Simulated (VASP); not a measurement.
All values below come from MS2 meta-GGA, VASP's PBE PAW potentials (set 64) (plane waves; VASP).

A VASP calculation is set up with these files.

**POSCAR**
```
TiS2
1
    1.7078396251    -2.9580653756    -0.0000000000
    1.7078396251     2.9580653756     0.0000000000
    0.0000000000    -0.0000000000     5.9752293921
Ti S
1 2
Direct
  0.0000000000   0.0000000000   1.0000000000
  0.3333330000   0.6666670000   0.2368385520
  0.6666670000   0.3333330000   0.7631614480
```

INCAR:
```
! general
SYSTEM   =  TiS2
PREC     =  Accurate
ENCUT    =  520
LREAL    =  F
LASPH    =  T

! electronic loop
EDIFF    =  1E-6
NELM     =  100
ALGO     =  Normal
LMAXMIX  =  4
LMIXTAU  =  T

! smearing
ISMEAR   =  0
SIGMA    =  0.05

! functional
METAGGA  =  MS2

! ions
IBRION   =  2
NSW      =  60
ISIF     =  3
EDIFFG   =  -0.02

! output
LWAVE    =  F
LCHARG   =  F
```

**KPOINTS**
```
Regular mesh
0
Gamma
7 7 4
```

POTCAR, in this order: Ti_sv S (PBE.64 set). Program: vasp_std.

The resulting files:

File OUTCAR:
```
 ion  position               nearest neighbor table
   1  0.000  0.000  0.000-   2 2.43   3 2.43   3 2.43   2 2.43   3 2.43   2 2.43
   2  0.333  0.667  0.237-   1 2.43   1 2.43   1 2.43
   3  0.667  0.333  0.763-   1 2.43   1 2.43   1 2.43
  LATTYP: Found a hexagonal cell.
 ALAT       =     3.4156795739
 C/A-ratio  =     1.7493530242
 Subroutine PRICEL returns:
 Original cell was already a primitive cell.
 Subroutine GETGRP returns: Found 12 space group operations
The static configuration has the point symmetry D_3d.
The dynamic configuration has the point symmetry D_3d.
 Subroutine INISYM returns: Found 12 space group operations
 Subroutine IBZKPT returns following result:
 Found     28 irreducible k-points:

 Following reciprocal coordinates:
            Coordinates               Weight
  0.000000  0.000000  0.000000      1.000000
  0.142857 -0.000000  0.000000      6.000000
  0.285714  0.000000  0.000000      6.000000
  0.428571  0.000000  0.000000      6.000000
  0.142857  0.142857  0.000000      6.000000
  0.285714  0.142857  0.000000     12.000000
  0.428571  0.142857  0.000000      6.000000
  0.285714  0.285714  0.000000      6.000000
  0.000000  0.000000  0.250000      2.000000
  0.142857 -0.000000  0.250000      6.000000
 -0.000000  0.142857  0.250000      6.000000
  0.285714  0.000000  0.250000      6.000000
  0.000000  0.285714  0.250000      6.000000
  0.428571  0.000000  0.250000      6.000000
  0.000000  0.428571  0.250000      6.000000
  0.142857  0.142857  0.250000     12.000000
  0.285714  0.142857  0.250000     12.000000
 -0.142857  0.428571  0.250000     12.000000
  0.428571  0.142857  0.250000     12.000000
  0.285714  0.285714  0.250000     12.000000
  0.000000  0.000000  0.500000      1.000000
  0.142857 -0.000000  0.500000      6.000000
...
```

### OSZICAR
```
...
DAV:  10    -0.342751620346E+02    0.27366E-05   -0.50457E-06  1096   0.205E-02    0.646E-03
DAV:  11    -0.342751599881E+02    0.20465E-05   -0.59683E-06   928   0.254E-02    0.324E-03
DAV:  12    -0.342751619181E+02   -0.19300E-05   -0.47389E-06  1080   0.187E-02    0.405E-03
DAV:  13    -0.342751624892E+02   -0.57115E-06   -0.30046E-07   472   0.560E-03
   9 F= -.34275162E+02 E0= -.34275162E+02  d E =-.835652E-03
       N       E                     dE             d eps       ncg     rms          rms(c)
DAV:   1    -0.342760873085E+02   -0.92539E-03   -0.37376E-02   896   0.232E+00    0.235E-01
DAV:   2    -0.342757513001E+02    0.33601E-03   -0.12149E-02  1008   0.117E+00    0.154E-01
DAV:   3    -0.342754073269E+02    0.34397E-03   -0.22823E-03  1112   0.370E-01    0.674E-02
DAV:   4    -0.342754098639E+02   -0.25370E-05   -0.86570E-04  1408   0.180E-01    0.446E-02
DAV:   5    -0.342753656897E+02    0.44174E-04   -0.54036E-04  1136   0.193E-01    0.264E-02
DAV:   6    -0.342753535598E+02    0.12130E-04   -0.98274E-05  1080   0.107E-01    0.160E-02
DAV:   7    -0.342753577142E+02   -0.41543E-05   -0.35858E-05  1128   0.707E-02    0.504E-03
DAV:   8    -0.342753487180E+02    0.89962E-05   -0.33324E-05  1256   0.566E-02    0.418E-03
DAV:   9    -0.342753501219E+02   -0.14039E-05   -0.22412E-06   864   0.160E-02    0.312E-03
DAV:  10    -0.342753512728E+02   -0.11510E-05   -0.71215E-07   456   0.817E-03    0.140E-03
DAV:  11    -0.342753509636E+02    0.30925E-06   -0.12644E-06   520   0.151E-02
  10 F= -.34275351E+02 E0= -.34275351E+02  d E =-.188474E-03
       N       E                     dE             d eps       ncg     rms          rms(c)
DAV:   1    -0.342822623362E+02   -0.69111E-02   -0.33509E-01   896   0.693E+00    0.706E-01
DAV:   2    -0.342793544152E+02    0.29079E-02   -0.11331E-01   992   0.358E+00    0.470E-01
DAV:   3    -0.342761783019E+02    0.31761E-02   -0.20802E-02  1120   0.113E+00    0.203E-01
DAV:   4    -0.342762643071E+02   -0.86005E-04   -0.77464E-03  1424   0.537E-01    0.131E-01
DAV:   5    -0.342758231029E+02    0.44120E-03   -0.48790E-03  1120   0.594E-01    0.768E-02
DAV:   6    -0.342757512434E+02    0.71859E-04   -0.93451E-04  1056   0.329E-01    0.470E-02
DAV:   7    -0.342757972728E+02   -0.46029E-04   -0.32189E-04  1184   0.209E-01    0.143E-02
DAV:   8    -0.342757385364E+02    0.58736E-04   -0.28971E-04  1240   0.167E-01    0.124E-02
DAV:   9    -0.342757406402E+02   -0.21038E-05   -0.21524E-05   992   0.485E-02    0.952E-03
DAV:  10    -0.342757459811E+02   -0.53409E-05   -0.13351E-05  1088   0.315E-02    0.455E-03
DAV:  11    -0.342757440059E+02    0.19752E-05   -0.14479E-05  1096   0.413E-02    0.296E-03
DAV:  12    -0.342757447569E+02   -0.75101E-06   -0.10095E-06   680   0.101E-02
  11 F= -.34275745E+02 E0= -.34275745E+02  d E =-.582268E-03
       N       E                     dE             d eps       ncg     rms          rms(c)
DAV:   1    -0.343009080989E+02   -0.25164E-01   -0.13306E+00   896   0.138E+01    0.142E+00
DAV:   2    -0.342909267155E+02    0.99814E-02   -0.47332E-01  1008   0.723E+00    0.961E-01
DAV:   3    -0.342773748407E+02    0.13552E-01   -0.86863E-02  1120   0.228E+00    0.408E-01
DAV:   4    -0.342778783433E+02   -0.50350E-03   -0.31207E-02  1416   0.111E+00    0.250E-01
DAV:   5    -0.342760076157E+02    0.18707E-02   -0.20349E-02  1096   0.125E+00    0.145E-01
DAV:   6    -0.342757362940E+02    0.27132E-03   -0.40987E-03  1112   0.683E-01    0.880E-02
DAV:   7    -0.342759337638E+02   -0.19747E-03   -0.14082E-03  1304   0.426E-01    0.295E-02
DAV:   8    -0.342757065695E+02    0.22719E-03   -0.12393E-03  1272   0.343E-01    0.242E-02
DAV:   9    -0.342757040566E+02    0.25128E-05   -0.85562E-05   976   0.981E-02    0.202E-02
DAV:  10    -0.342757114249E+02   -0.73683E-05   -0.57439E-05  1152   0.642E-02    0.991E-03
DAV:  11    -0.342757112099E+02    0.21508E-06   -0.25691E-05  1032   0.580E-02    0.572E-03
DAV:  12    -0.342757136057E+02   -0.23959E-05   -0.45371E-06  1160   0.183E-02    0.154E-03
DAV:  13    -0.342757124217E+02    0.11840E-05   -0.46277E-06   976   0.192E-02    0.406E-03
DAV:  14    -0.342757131293E+02   -0.70764E-06   -0.37025E-07   464   0.681E-03
  12 F= -.34275713E+02 E0= -.34275713E+02  d E =-.550640E-03
       N       E                     dE             d eps       ncg     rms          rms(c)
DAV:   1    -0.342833111158E+02   -0.75987E-02   -0.36100E-01   896   0.717E+00    0.718E-01
DAV:   2    -0.342792430196E+02    0.40681E-02   -0.11049E-01   984   0.357E+00    0.469E-01
DAV:   3    -0.342762930160E+02    0.29500E-02   -0.20852E-02  1080   0.114E+00    0.206E-01
DAV:   4    -0.342763469678E+02   -0.53952E-04   -0.81478E-03  1376   0.537E-01    0.143E-01
DAV:   5    -0.342759015776E+02    0.44539E-03   -0.49123E-03  1120   0.561E-01    0.853E-02
DAV:   6    -0.342758527589E+02    0.48819E-04   -0.90667E-04  1056   0.323E-01    0.516E-02
DAV:   7    -0.342759219251E+02   -0.69166E-04   -0.31846E-04  1024   0.220E-01    0.144E-02
DAV:   8    -0.342758729289E+02    0.48996E-04   -0.28579E-04  1152   0.169E-01    0.135E-02
DAV:   9    -0.342758664856E+02    0.64433E-05   -0.21717E-05  1056   0.486E-02    0.965E-03
DAV:  10    -0.342758658162E+02    0.66943E-06   -0.47306E-06   992   0.205E-02
  13 F= -.34275866E+02 E0= -.34275866E+02  d E =-.703327E-03
       N       E                     dE             d eps       ncg     rms          rms(c)
DAV:   1    -0.342760258604E+02   -0.15937E-03   -0.85830E-03   896   0.109E+00    0.115E-01
DAV:   2    -0.342759604412E+02    0.65419E-04   -0.27574E-03   992   0.548E-01    0.743E-02
DAV:   3    -0.342758775116E+02    0.82930E-04   -0.53457E-04  1128   0.175E-01    0.331E-02
DAV:   4    -0.342758743587E+02    0.31529E-05   -0.19527E-04  1344   0.852E-02    0.206E-02
DAV:   5    -0.342758663930E+02    0.79657E-05   -0.12744E-04  1096   0.939E-02    0.127E-02
DAV:   6    -0.342758618900E+02    0.45030E-05   -0.23964E-05  1072   0.534E-02    0.769E-03
DAV:   7    -0.342758627341E+02   -0.84408E-06   -0.10195E-05  1080   0.374E-02    0.285E-03
DAV:   8    -0.342758592157E+02    0.35184E-05   -0.91093E-06  1176   0.304E-02    0.178E-03
DAV:   9    -0.342758599009E+02   -0.68516E-06   -0.60935E-07   528   0.813E-03
  14 F= -.34275860E+02 E0= -.34275860E+02  d E =-.697412E-03
       N       E                     dE             d eps       ncg     rms          rms(c)
DAV:   1    -0.342759204816E+02   -0.61266E-04   -0.27421E-03   896   0.626E-01    0.633E-02
DAV:   2    -0.342758869809E+02    0.33501E-04   -0.89205E-04   992   0.319E-01    0.420E-02
DAV:   3    -0.342758645151E+02    0.22466E-04   -0.16701E-04  1080   0.102E-01    0.184E-02
DAV:   4    -0.342758671418E+02   -0.26267E-05   -0.62584E-05  1432   0.474E-02    0.122E-02
DAV:   5    -0.342758620872E+02    0.50547E-05   -0.39953E-05  1152   0.515E-02    0.736E-03
DAV:   6    -0.342758628461E+02   -0.75894E-06   -0.66269E-06   992   0.277E-02
  15 F= -.34275863E+02 E0= -.34275863E+02  d E =-.700357E-03
       N       E                     dE             d eps       ncg     rms          rms(c)
DAV:   1    -0.342761472234E+02   -0.28514E-03   -0.25321E-02   896   0.181E+00    0.165E-01
DAV:   2    -0.342760522344E+02    0.94989E-04   -0.23433E-03  1000   0.443E-01    0.818E-02
DAV:   3    -0.342760429891E+02    0.92453E-05   -0.10200E-03  1168   0.265E-01    0.469E-02
DAV:   4    -0.342759674931E+02    0.75496E-04   -0.63537E-04  1016   0.207E-01    0.249E-02
DAV:   5    -0.342759565620E+02    0.10931E-04   -0.13882E-04  1144   0.105E-01    0.817E-03
DAV:   6    -0.342759731569E+02   -0.16595E-04   -0.60642E-05   976   0.968E-02    0.106E-02
DAV:   7    -0.342759607393E+02    0.12418E-04   -0.10434E-05  1000   0.401E-02    0.406E-03
DAV:   8    -0.342759584716E+02    0.22677E-05   -0.29692E-06   976   0.200E-02    0.280E-03
DAV:   9    -0.342759584808E+02   -0.92168E-08   -0.51544E-07   472   0.692E-03
  16 F= -.34275958E+02 E0= -.34275958E+02  d E =-.956347E-04
```

**OUTCAR**
```
------------------------ aborting loop because EDIFF is reached ----------------------------------------
  FORCE on cell =-STRESS in cart. coord.  units (eV):
  Direction    XX          YY          ZZ          XY          YZ          ZX
  --------------------------------------------------------------------------------------
  Total       -0.0222764     -0.0222764      0.0099025      0.0000000     -0.0000000      0.0000000
  in kB       -0.5758057     -0.5758058      0.2559618      0.0000000     -0.0000000      0.0000000
  external PRESSURE =      -0.2985499 kB  Pullay stress =       0.0000000 kB
  volume of cell :       61.98
      direct lattice vectors                 reciprocal lattice vectors
     1.712079896 -2.965409744  0.000000000     0.292042446 -0.168610763  0.000000000
     1.712079896  2.965409744 -0.000000000     0.292042446  0.168610763 -0.000000000
    -0.000000000  0.000000000  6.104360427     0.000000000  0.000000000  0.163817326
 POSITION                                       TOTAL-FORCE (eV/Angst)
 -----------------------------------------------------------------------------------
      1.71208      2.96541      6.10436         0.000000      0.000000      0.000000
      1.71208      0.98847      1.40396        -0.000000      0.000000      0.009210
      1.71208     -0.98847      4.70040         0.000000     -0.000000     -0.009210
 -----------------------------------------------------------------------------------
    total drift:                                0.000000      0.000000      0.000000
  FREE ENERGIE OF THE ION-ELECTRON SYSTEM (eV)
  ---------------------------------------------------
  free  energy   TOTEN  =       -34.2759584808 eV

  energy  without entropy=      -34.2759584780  energy(sigma->0) =      -34.27595848

 reached required accuracy - stopping structural energy minimisation
```
(Selected blocks of OUTCAR.)

CONTCAR:
```
TiS2
   1.00000000000000
     1.7120798964499384   -2.9654097437571951    0.0000000000000000
     1.7120798964499384    2.9654097437571951   -0.0000000000000000
    -0.0000000000000000    0.0000000000000000    6.1043604271756697
  Ti              S
     1     2
Direct
     0.0000000000000000    1.0000000000000000    1.0000000000000000
     0.3333330000000032    0.6666669999999968    0.2299929481506955
     0.6666669999999968    0.3333330000000032    0.7700070518493044
```

Energy and stress use the plane-wave basis of the starting cell.

The compound is TiS2 in the 1T layered structure. This run relaxes it. Symmetry was kept, so distortions that lower it aren't found. The start is the result of an earlier pass.
